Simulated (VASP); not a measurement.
VASP runs on Nb₃Sn (space group Pm-3n) share one base input (PBE GGA, plane waves, VASP's PBE PAW potentials (set 64)) and change the settings named in each case.

**POSCAR**
```
Nb3Sn
1
    5.4001690000     0.0000000000     0.0000000000
    0.0000000000     5.4001690000     0.0000000000
    0.0000000000     0.0000000000     5.4001690000
Nb Sn
6 2
Direct
  0.2500000000   0.0000000000   0.5000000000
  0.7500000000   0.0000000000   0.5000000000
  0.5000000000   0.7500000000   0.0000000000
  0.5000000000   0.2500000000   0.0000000000
  0.0000000000   0.5000000000   0.7500000000
  0.0000000000   0.5000000000   0.2500000000
  0.0000000000   0.0000000000   0.0000000000
  0.5000000000   0.5000000000   0.5000000000
```

### INCAR
```
SYSTEM = Nb3Sn
PREC = Accurate
ENCUT = 300
EDIFF = 1E-6
NELM = 100
ALGO = Normal
LREAL = .FALSE.
LASPH = .TRUE.
ISMEAR = 0
SIGMA = 0.1
GGA = PE
LMAXMIX = 4
LWAVE = .FALSE.
LCHARG = .FALSE.
ISIF = 2
```

KPOINTS:
```
Automatic mesh
0
Gamma
5 5 5
0 0 0
```

POTCAR, in this order: Nb_sv Sn_d (PBE.64 set). Program: vasp_std.

| change | E (eV/atom) | P (GPa) | −TS (eV) |
|---|---|---|---|
| base run | -8.7672 | -7.55 | -0.0894 |
| GGA removed, POTCAR Nb_sv Sn_d (LDA.64 set) | … | … | … |
| GGA_COMPAT = .FALSE., LNONCOLLINEAR = .TRUE., LSORBIT = .TRUE., MAGMOM = 0.0 0.0 0.0 0.0 0.0 0.0 0.0 0.0 0.0 0.0 0.0 0.0 0.0 0.0 0.0 0.0 0.0 0.0 0.0 0.0 0.0 0.0 0.0 0.0, program vasp_ncl | -8.8458 | -7.55 | -0.0881 |
| KPOINTS 3×3×3 Γ-centred mesh | … | … | … |

Task: Some entries are withheld; supply them.

Result: 
- KPOINTS 3×3×3 Γ-centred mesh, E (eV/atom): -8.7855
- KPOINTS 3×3×3 Γ-centred mesh, P (GPa): -7.93
- KPOINTS 3×3×3 Γ-centred mesh, −TS (eV): -0.0951
- GGA removed, POTCAR Nb_sv Sn_d (LDA.64 set), E (eV/atom): -9.6750
- GGA removed, POTCAR Nb_sv Sn_d (LDA.64 set), P (GPa): -15.88
- GGA removed, POTCAR Nb_sv Sn_d (LDA.64 set), −TS (eV): -0.0899

Energies of different potentials or functionals have different zeros.

The structure comes from a computed database's Nb3Sn entry; how it stands against other phases isn't given here. The cell was not relaxed at this level.
